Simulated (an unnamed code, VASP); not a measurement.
# GaNCl2 (Cl-GaN-Cl chair bilayer, AB): VASP beside the unnamed code

One calculation is typed for both programs; each brings its own data sets and cutoff. How far apart do they land? The cell is taken from a series of runs on this material, whose earlier steps may have relaxed or scaled it; both programs get it as it stands.

Calculated with the unnamed code; plane waves, with VASP 6.6.1 beside it; single point at PBE with D4.

## Step 1: Starting point

The cell holds 8 atoms: 4 Cl, 2 N and 2 Ga. Cell: a = 3.184 Å, b = 3.185 Å, c = 55.627 Å, α = 90.0°, β = 90.0°, γ = 120.0°. Vacuum lies along c.

## Step 2: unnamed code: relaxation, PBE with D4

The unnamed code runs on its default PAW (the set named soft_2) files.

This run makes the geometry at which the two programs are then compared.

input.yaml reads:

```yaml
crystal:
  lattice:
    - [3.1845, 0.0, 0.0]
    - [-1.59225, 2.7578578984, 0.0]
    - [0.0, 0.0, 55.6266666639]
  atoms:
    - { symbol: Cl, position: [0.6666666667, 0.3333333333, 0.3892018217] }
    - { symbol: "N", position: [0.6666666667, 0.3333333333, 0.4203020134] }
    - { symbol: Ga, position: [0.3333333333, 0.6666666667, 0.43186721] }
    - { symbol: Cl, position: [0.3333333333, 0.6666666667, 0.4721356663] }
    - { symbol: Cl, position: [0.0, 0.0, 0.5278643337] }
    - { symbol: "N", position: [0.0, 0.0, 0.5589645254] }
    - { symbol: Ga, position: [0.6666666667, 0.3333333333, 0.570529722] }
    - { symbol: Cl, position: [0.6666666667, 0.3333333333, 0.6107981783] }
  periodic: [true, true, false]
kpoints:
  mp_grid: { grid: [12, 12, 1] }
hamiltonian:
  xc: pbe
  dispersion: d4
scf:
  occupations: { method: fermi_dirac, width: 0.05 }
  convergence: { dr2_threshold: 1.0e-09 }
relax:
  f_tol: 0.004
  max_steps: 90
  cell: {}
output:
  write_potential: true
  write_density: true
  volumetric_format: npy
```

Run with:

```
> dft run input.yaml --threads 4 --pin off --max-ram 6144MiB --backend cpu --events-out ev --progress --plain --runs-dir out
```

Numbers of over 12 decimals in the logs are rounded to 6 here.

Output:

```text
Warning: relax.cell: scf.convergence.dr2_threshold = 1e-9 eV is looser than the 1.60487868916e-10 eV advised for a relaxation that steers and ends on the stress (1e-10 eV for each atom of the cell: 8, times the square of relax.cell.stress_2d_tol = 0.05 N/m over 22.3 Å (the atoms' height at the walk's start and 5 Å past either face), 2.239e-2 GPa, over a crystal's default 0.05). What an SCF threshold leaves in a stress goes as its square root, and in the free energy as the threshold itself, and one threshold admits the most on a small cell: [figures from the program's tests cut] Set scf.convergence.dr2_threshold to 1.60487868916e-10 eV or tighter. [rest of the remark cut]
Engine: dft, x86_64-unknown-linux-gnu
Pseudopotentials: kind: paw
Pseudopotential: Cl, paw, valence charge 7, recommended cutoff 420 eV (normal), Cl.paw
Pseudopotential: N, paw, valence charge 5, recommended cutoff 420 eV (normal), N.paw
Pseudopotential: Ga, paw, valence charge 13, recommended cutoff 420 eV (normal), Ga.paw
Functional definition: PBE
  parameter kappa = 0.804
  parameter beta = 0.066725
  exchange = pbe_x(kappa = kappa, mu = beta*pi^2/3)
  correlation = pbe_c(beta = beta)
Crystal: 8 atoms, lattice volume = 488.536 Å³
Basis set: ecut = 420 eV, 9629 PW (Γ), exchange–correlation on 48×48×750 points (8 copies of the dense FFT grid, shifted against one another)
Bands: 40, of which v1, the nominal top of the filled ones, is band 32 counted from 1 (31 counted from 0)
Symmetry: 6 space group operations
Space group: P3m1 (ITA 156), of the structure as read, at distance tolerance 7.9e-5 Å
k-points: 19 of 144 (time reversal used)
Non-local potential: Cl, projectors of the file, l = 0: 2, l = 1: 2, l = 2: 2
Non-local potential: N, projectors of the file, l = 0: 2, l = 1: 2, l = 2: 1
Non-local potential: Ga, projectors of the file, l = 0: 2, l = 1: 2, l = 2: 3, l = 3: 1
PAW form: soft (Blöchl's): semilocal exchange-correlation on the pseudo side does not see the compensation charge
PAW one-centre angular grid: Cl, 110 points (default); XC on 64 Gauss nodes
PAW one-centre angular grid: N, 110 points (default); XC on 64 Gauss nodes
PAW one-centre angular grid: Ga, 590 points (default); XC on 64 Gauss nodes
Initial density: superposition of atomic densities (neutral atoms: chi_scale 0, normalization atom), corrected by the library's trained network
Initial wavefunctions: pseudopotential atomic-orbital guess
Functional: x = pbe(κ = 0.804, μ = 0.219515), c = pbe(β = 0.066725)
SCF iter   1: F=—  HF=-12654.903602 eV  |F-HF|=—  |Δ(HF+E_count)|=         —  Δρ=3.13e-3  dr2=1.17e0  ethr=1.77e-3  ⟨swp⟩=14.0  Hψ=5390  notcnv=0  defer=21
preconditioner: auto → LDOS  [insulator: Δε(μ)=0.295 eV  Ē_g=14.190 eV  σ=0.050 eV  W_gap=0.88  n_scr=34 (ndim 8)  ℏωp=13.4 eV  f_vac=0.716  D(μ)=0.05/eV (n_scr^D=2)  ε∞_Penn≈1.9  β→1.0]
SCF iter   2: F=—  HF=-12656.877762 eV  |F-HF|=—  |Δ(HF+E_count)|=    1.97e0  Δρ=3.79e-2  dr2=3.07e2  ethr=1.77e-3  ⟨swp⟩=4.9  Hψ=1433  notcnv=0  defer=52  recentre
SCF iter   3: F=—  HF=-12654.880705 eV  |F-HF|=—  |Δ(HF+E_count)|=    2.00e0  Δρ=2.48e-3  dr2=9.92e-1  ethr=1.77e-3  ⟨swp⟩=4.3  Hψ=1431  notcnv=0  defer=25
SCF iter   4: F=—  HF=-12654.853576 eV  |F-HF|=—  |Δ(HF+E_count)|=   2.71e-2  Δρ=2.03e-3  dr2=8.26e-1  ethr=1.55e-3  ⟨swp⟩=1.4  Hψ=920  notcnv=0  defer=27
SCF iter   5: F=—  HF=-12654.820080 eV  |F-HF|=—  |Δ(HF+E_count)|=   3.35e-2  Δρ=1.59e-3  dr2=5.86e-1  ethr=1.29e-3  ⟨swp⟩=2.3  Hψ=1000  notcnv=0  defer=32
SCF iter   6: F=—  HF=-12654.805782 eV  |F-HF|=—  |Δ(HF+E_count)|=   1.43e-2  Δρ=1.50e-3  dr2=4.39e-1  ethr=9.16e-4  ⟨swp⟩=2.1  Hψ=1029  notcnv=0  defer=38
SCF iter   7: F=—  HF=-12654.795742 eV  |F-HF|=—  |Δ(HF+E_count)|=   1.00e-2  Δρ=1.33e-3  dr2=3.10e-1  ethr=6.86e-4  ⟨swp⟩=2.1  Hψ=829  notcnv=0  defer=37
SCF iter   8: F=—  HF=-12654.786915 eV  |F-HF|=—  |Δ(HF+E_count)|=   8.83e-3  Δρ=9.52e-4  dr2=1.54e-1  ethr=4.84e-4  ⟨swp⟩=1.9  Hψ=843  notcnv=0  defer=37
SCF iter   9: F=—  HF=-12654.782563 eV  |F-HF|=—  |Δ(HF+E_count)|=   4.35e-3  Δρ=3.63e-4  dr2=1.08e-2  ethr=2.41e-4  ⟨swp⟩=2.7  Hψ=990  notcnv=0  defer=35
SCF iter  10: F=—  HF=-12654.782338 eV  |F-HF|=—  |Δ(HF+E_count)|=   2.25e-4  Δρ=2.19e-4  dr2=6.43e-3  ethr=1.69e-5  ⟨swp⟩=1.9  Hψ=936  notcnv=0  defer=35
[...]
Basis set: ecut = 420 eV, 10757 PW (Γ), exchange–correlation on 48×48×750 points (8 copies of the dense FFT grid, shifted against one another)
[...]
preconditioner: auto → LDOS  [insulator: Δε(μ)=0.145 eV  Ē_g=13.694 eV  σ=0.050 eV  W_gap=0.60  n_scr=32 (ndim 8)  ℏωp=12.7 eV  f_vac=0.725  D(μ)=0.61/eV (n_scr^D=6)  ε∞_Penn≈1.9  β→1.0]
[...]
SCF iter   6: F=-12655.549781 eV  HF=-12655.549781 eV  |F-HF|=1.80e-9  |Δ(HF+E_count)|=   5.03e-9  Δρ=2.75e-7  dr2=6.56e-10  ethr=1.56e-12  ⟨swp⟩=11.1  Hψ=6327  notcnv=0
SCF 10 converged in 6 iterations: F = -12655.549781 eV  dr2 = 6.56e-10
relax step  10: F+E_penalty+E_count = -12655.54978101 eV  Δ(F+E_penalty+E_count) = +8.126e-5 eV  max|allowed force component| = 3.107e-4 eV/Å  Δτ_max = 0.0005 Å  P = +0.001 N/m  Ω = 544.268 Å³  energy of the carried Pulay correction = -6.367e-4 eV  fix = [c, alpha, beta]  reactions: c +0.000 N/m  (6 SCF iters, accepted)
iter 1 solved again at ethr=7.24e-7 eV; its pass at ethr=3.10e-3 eV (dr2=4.64e-4 eV) is discarded
SCF iter   1: F=—  HF=-12655.548373 eV  |F-HF|=—  |Δ(HF+E_count)|=         —  Δρ=6.26e-5  dr2=5.09e-7  ethr=7.24e-7  ⟨swp⟩=4.8  Hψ=7679  notcnv=0
eigensolver tolerance schedule: the retry pair's looser diagonalisation over-reported the residual by 910.19 of it (diagonalisation noise at 0.27 of the residual, at the tolerance the schedule requests for it); recorded, not acted on — ethr = c·dr2/N_el stays at c = 1.0e-1
preconditioner: auto → LDOS  [insulator: Δε(μ)=0.146 eV  Ē_g=13.662 eV  σ=0.050 eV  W_gap=0.60  n_scr=32 (ndim 8)  ℏωp=12.7 eV  f_vac=0.725  D(μ)=0.60/eV (n_scr^D=6)  ε∞_Penn≈1.9  β→1.0]
SCF iter   2: F=—  HF=-12655.550418 eV  |F-HF|=—  |Δ(HF+E_count)|=   2.04e-3  Δρ=5.41e-6  dr2=1.49e-7  ethr=7.95e-10  ⟨swp⟩=4.5  Hψ=2681  notcnv=0  defer=3
SCF iter   3: F=—  HF=-12655.550411 eV  |F-HF|=—  |Δ(HF+E_count)|=   6.86e-6  Δρ=4.40e-6  dr2=1.16e-7  ethr=2.32e-10  ⟨swp⟩=2.5  Hψ=1436  notcnv=0  defer=3
SCF iter   4: F=—  HF=-12655.550417 eV  |F-HF|=—  |Δ(HF+E_count)|=   6.70e-6  Δρ=1.54e-6  dr2=1.25e-8  ethr=1.82e-10  ⟨swp⟩=3.0  Hψ=1564  notcnv=0  defer=3
SCF iter   5: F=—  HF=-12655.550419 eV  |F-HF|=—  |Δ(HF+E_count)|=   1.20e-6  Δρ=3.73e-7  dr2=1.61e-9  ethr=1.95e-11  ⟨swp⟩=2.6  Hψ=1467  notcnv=0  defer=3
iter 6 met the thresholds in force, and the SCF goes on: an eigenvalue changes by 5.50 meV, over its tolerance of 1.03 meV (output.eigenvalues, Limitations)
SCF iter   6: F=-12655.550419 eV  HF=-12655.550419 eV  |F-HF|=3.46e-8  |Δ(HF+E_count)|=   2.08e-7  Δρ=7.71e-8  dr2=3.94e-11  ethr=1.56e-12  ⟨swp⟩=20.5  Hψ=6525  notcnv=0
SCF iter   7: F=-12655.550419 eV  HF=-12655.550419 eV  |F-HF|=1.95e-9  |Δ(HF+E_count)|=   3.27e-8  Δρ=2.34e-8  dr2=8.17e-12  ethr=1.00e-12  ⟨swp⟩=9.3  Hψ=4794  notcnv=0
SCF 11 converged in 7 iterations: F = -12655.550419 eV  dr2 = 8.17e-12
relax step  11: F+E_penalty+E_count = -12655.55041887 eV  Δ(F+E_penalty+E_count) = -6.379e-4 eV  max|allowed force component| = 3.544e-4 eV/Å  Δτ_max = 0.0000 Å  P = +0.002 N/m  Ω = 544.268 Å³  fix = [c, alpha, beta]  reactions: c +0.000 N/m  stress off target by 2.44e-3 N/m on what of the cell is left free  SCF on the basis re-selected at this cell (its energy is not comparable with the rows above)  (7 SCF iters)
basis re-selected at this cell: Δ(F+E_penalty+E_count) = -6.379e-4 eV, ΔP = +0.002 N/m vs the last step (what re-selecting the basis moved, of the pressure what is left beyond the Pulay correction that the steps carried, after the strain that the cell walked since its last selection, with what the two solves' SCF thresholds leave and, on support functions, any second-order correction that the steps lacked; it is no m [...]
SCF converged after 7 iterations
an eigenvalue changed by more than its tolerance at an iteration that met the thresholds in force, so the SCF went on 1 time: the last check found none over its tolerance
Free energy (F): -12655.550419 eV
Harris-Foulkes:  -12655.550419 eV  (|F-HF|=1.95e-9)
Internal energy: -12655.545054 eV  (E = F + TS)
E sigma→0 (E₀):  -12655.547737 eV
Entropy (-TS):   -0.005365 eV (-0.671 meV/atom)
Fermi energy:    -5.487409 eV
--- Per-component energies (eV) ---
  E_band       = -965.401780
  E_kinetic    = 1130.946624
  E_local      = -357125.030078  (includes V_loc(G=0)·N_el)
  E_nonlocal   = 1063.992795
  E_hartree    = 177788.821673
  E_xc         = -681.714990
  E_vxc        = -750.415404  (∫ρ·V_xc dr)
  E_paw        = -6877.305023  (= ΣΔE_a)
  E_vpaw       = -862.539599  (= ΣTr[D̂ρ^β])
  E_aug_tail   = 0.000300  (compensation charges beyond the density's cutoff)
  E_ewald      = 172046.650817
  E_disp       = -1.907173  (pairwise vdW)
  E_smearing   = -0.005365  (= −TS)
  E_closure    = 0.000000  (closes the sum)
  Σ components = -12655.550419   (vs F -12655.550419, Δ=0.00e0)
--- Forces (eV/Å), atoms counted from 1 ---
  atom   1  Cl     0.00000000    -0.00000000     0.00007024
  atom   2  N      0.00000000     0.00000000     0.00003023
  atom   3  Ga     0.00000000    -0.00000000    -0.00012354
  atom   4  Cl     0.00000000     0.00000000     0.00000895
  atom   5  Cl    -0.00000000    -0.00000000     0.00015742
  atom   6  N      0.00000000     0.00000000    -0.00001607
  atom   7  Ga     0.00000000    -0.00000000     0.00022643
  atom   8  Cl    -0.00000000    -0.00000000    -0.00035448
  max |Σ_I F_I| component: 8.10e-7 eV/Å
--- 2D stress c σ (N/m, compression-positive) ---
        0.002440       0.000000       0.000000
        0.000000       0.002440       0.000000
        0.000000       0.000000       0.000000
  P = ½ c Tr σ = 0.0024 N/m
--- Band table (eV; the first three rows and the last of 19) ---
  k-point 0: bands = [... 28 lower, -5.9766, -5.9766, -5.7005, -5.5379, -5.5379, -4.5104, -3.9795, -2.6135, ... 4 higher]
  k-point 1: bands = [... 28 lower, -6.2200, -6.0393, -5.8176, -5.5733, -5.3924, -4.1925, -3.8400, -2.4973, ... 4 higher]
  k-point 2: bands = [... 28 lower, -6.7983, -6.4216, -6.1996, -5.6721, -4.8971, -3.6584, -3.4254, -2.1689, ... 4 higher]
  k-point 18: bands = [... 28 lower, -8.2530, -7.6949, -7.5394, -7.3805, -3.8111, -2.6753, -1.4041, -0.6858, ... 4 higher]
  the weakly bound empty levels are not read free of the cell's end (no_gap_told)
--- Relaxed structure (9 steps of the walk, 9 accepted, 2 SCFs on fresh bases) ---
  F+E_penalty+E_count = -12655.55041887 eV   max|allowed force component| = 3.544e-4 eV/Å   (the final SCF, on the basis selected at the relaxed cell)
  cell:  # Å, volume = 544.2680 Å³
    - [3.361240, 1.3081417522095534e-17, 0]
    - [-1.680620, 2.910920, 0]
    - [0, 0, 55.6266666639]
  atoms:
    - { symbol: Cl, position: [0.666667, 0.333333, 0.391517] }
    - { symbol: N, position: [0.666667, 0.333333, 0.423855] }
    - { symbol: Ga, position: [0.333333, 0.666667, 0.435102] }
    - { symbol: Cl, position: [0.333333, 0.666667, 0.473342] }
    - { symbol: Cl, position: [-2.3129646347434495e-17, -1.8503717076008878e-17, 0.525061] }
    - { symbol: N, position: [-2.3129646347434492e-17, -1.8503717076008878e-17, 0.557365] }
    - { symbol: Ga, position: [0.666667, 0.333333, 0.568615] }
    - { symbol: Cl, position: [0.666667, 0.333333, 0.606806] }
```

Elapsed: 92 s, on 4 threads of Intel Xeon Platinum 8488C (Sapphire Rapids), shared host; peak memory 1.1 GiB.

Reading the cycles: dr2 is the Hartree energy of the density residual (eV), the measure of convergence; HF is the Harris–Foulkes estimate of the energy, which meets the free energy F at convergence.

(Part 1 of 2 ends here.)

[Lines on the potential files, build, host, timing and source positions are cut from VASP's logs without a mark.]

[Logs are printed without paths, hosts, clocks, repeated set-up lines and the standing remarks that a program may print on its own settings, such as how far it seeks lower states.]

[Hosts, paths, dates, database ids (printed as entryN), source tags and the programs' standing remarks are cut or masked in the printed files.]
